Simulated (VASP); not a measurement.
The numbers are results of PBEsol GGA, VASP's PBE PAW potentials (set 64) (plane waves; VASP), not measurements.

VASP input:

File POSCAR:
```
NbN
1.0
  0.0000000000   2.1886747133   2.1886747133
  2.1886747133   0.0000000000   2.1886747133
  2.1886747133   2.1886747133   0.0000000000
Nb N
1 1
Cartesian
  0.0000000000   2.1886747133   2.1886747133
  2.1886747133   2.3886747134   2.1886747133
```

INCAR:
```
ALGO = Normal
EDIFF = 1E-7
ENCUT = 600
GGA = PS
ISIF = 2
ISMEAR = 1
LASPH = .TRUE.
LCHARG = .FALSE.
LMAXMIX = 4
LREAL = .FALSE.
LWAVE = .FALSE.
NELM = 100
PREC = Accurate
SIGMA = 0.1
SYSTEM = NbN
```

File KPOINTS:
```
Automatic mesh
0
Gamma
14 14 14
0 0 0
```

POTCAR, in this order: Nb_sv N (PBE.64 set). Program: vasp_std.

Output

File OSZICAR:
```
       N       E                     dE             d eps       ncg     rms          rms(c)
DAV:   1     0.188057047227E+03    0.18806E+03   -0.11399E+04  6352   0.164E+03
DAV:   2    -0.126827368840E+02   -0.20074E+03   -0.19408E+03  7169   0.537E+02
DAV:   3    -0.242552949953E+02   -0.11573E+02   -0.11075E+02  8984   0.110E+02
DAV:   4    -0.249366625404E+02   -0.68137E+00   -0.67831E+00  9545   0.267E+01
DAV:   5    -0.249626988103E+02   -0.26036E-01   -0.26026E-01  9472   0.399E+00    0.132E+01
DAV:   6    -0.218739539559E+02    0.30887E+01   -0.14362E+01 10608   0.388E+01    0.467E+00
DAV:   7    -0.217495210578E+02    0.12443E+00   -0.74243E-01  8736   0.991E+00    0.293E+00
DAV:   8    -0.217325754859E+02    0.16946E-01   -0.17980E-01  8586   0.441E+00    0.688E-01
DAV:   9    -0.217295980628E+02    0.29774E-02   -0.36829E-02  9220   0.193E+00    0.426E-01
DAV:  10    -0.217295168105E+02    0.81252E-04   -0.25860E-03  8591   0.696E-01    0.109E-01
DAV:  11    -0.217294576419E+02    0.59169E-04   -0.43282E-04  8288   0.218E-01    0.298E-02
DAV:  12    -0.217294606305E+02   -0.29886E-05   -0.23907E-05  9861   0.676E-02    0.831E-03
DAV:  13    -0.217294605743E+02    0.56128E-07   -0.76547E-07  9119   0.104E-02
   1 F= -.21729461E+02 E0= -.21729444E+02  d E =-.494863E-04
```

### OUTCAR
```
------------------------ aborting loop because EDIFF is reached ----------------------------------------
  FORCE on cell =-STRESS in cart. coord.  units (eV):
  Direction    XX          YY          ZZ          XY          YZ          ZX
  --------------------------------------------------------------------------------------
  Total        0.1001827      2.3496793      0.1001827     -0.0000000      0.0000000      0.0000000
  in kB        7.6547298    179.5335096      7.6547298     -0.0000000      0.0000000      0.0000000
  external PRESSURE =      64.9476564 kB  Pullay stress =       0.0000000 kB
  volume of cell :       20.97
      direct lattice vectors                 reciprocal lattice vectors
     0.000000000  2.188674713  2.188674713    -0.228448749  0.228448749  0.228448749
     2.188674713  0.000000000  2.188674713     0.228448749 -0.228448749  0.228448749
     2.188674713  2.188674713  0.000000000     0.228448749  0.228448749 -0.228448749
 POSITION                                       TOTAL-FORCE (eV/Angst)
 -----------------------------------------------------------------------------------
      0.00000      0.00000      0.00000         0.000000      1.971338      0.000000
      2.18867      2.38867      2.18867         0.000000     -1.971338      0.000000
 -----------------------------------------------------------------------------------
    total drift:                                0.000000     -0.000085      0.000000
  FREE ENERGIE OF THE ION-ELECTRON SYSTEM (eV)
  ---------------------------------------------------
  free  energy   TOTEN  =       -21.7294605743 eV

  energy  without entropy=      -21.7294110881  energy(sigma->0) =      -21.72944408
```
(Selected blocks of OUTCAR.)

### OUTCAR
```
 val. band max:       13.9588026069   @ k =   0.0714   0.5000   0.1429

 cond. band min:      13.9827819086   @ k =   0.2143   0.0714  -0.3571


 Fermi energy:        13.9606861491

 k-point     1 :       0.0000    0.0000    0.0000
  band No.  band energies     occupation
      1     -42.1826      2.00000
      2     -17.9205      2.00000
      3     -17.8424      2.00000
      4     -17.8424      2.00000
      5      -3.5899      2.00000
      6       9.7949      2.00000
      7       9.7949      2.00000
      8       9.8466      2.00000
      9      12.0381      2.00000
     10      12.9743      2.00000
     11      12.9743      2.00000
     12      13.9280      1.52141
     13      15.0500     -0.00000

 k-point     2 :       0.0714    0.0000    0.0000
  band No.  band energies     occupation
      1     -42.1755      2.00000
      2     -17.9565      2.00000
      3     -17.8727      2.00000
      4     -17.8476      2.00000
      5      -3.4745      2.00000
      6       9.1447      2.00000
      7       9.5816      2.00000
      8       9.9981      2.00000
      9      12.0682      2.00000
     10      12.7539      2.00000
     11      12.9356      2.00000
     12      14.6101     -0.00000
     13      15.5072     -0.00000

 k-point     3 :       0.1429    0.0000    0.0000
  band No.  band energies     occupation
      1     -42.1553      2.00000
      2     -18.1083      2.00000
      3     -17.9031      2.00000
      4     -17.8620      2.00000
      5      -3.1492      2.00000
      6       8.2531      2.00000
      7       9.0318      2.00000
      8       9.5087      2.00000
      9      12.3001      2.00000
     10      12.8019      2.00000
     11      13.0913      2.00000
     12      15.8339     -0.00000
     13      16.5270      0.00000

 k-point     4 :       0.2143    0.0000    0.0000
  band No.  band energies     occupation
      1     -42.1261      2.00000
      2     -18.3396      2.00000
      3     -17.9268      2.00000
...
```

The compound is NbN in the rock salt structure, the cubic δ form, which competes with hexagonal ones. This cell was strained or had an atom moved on purpose.
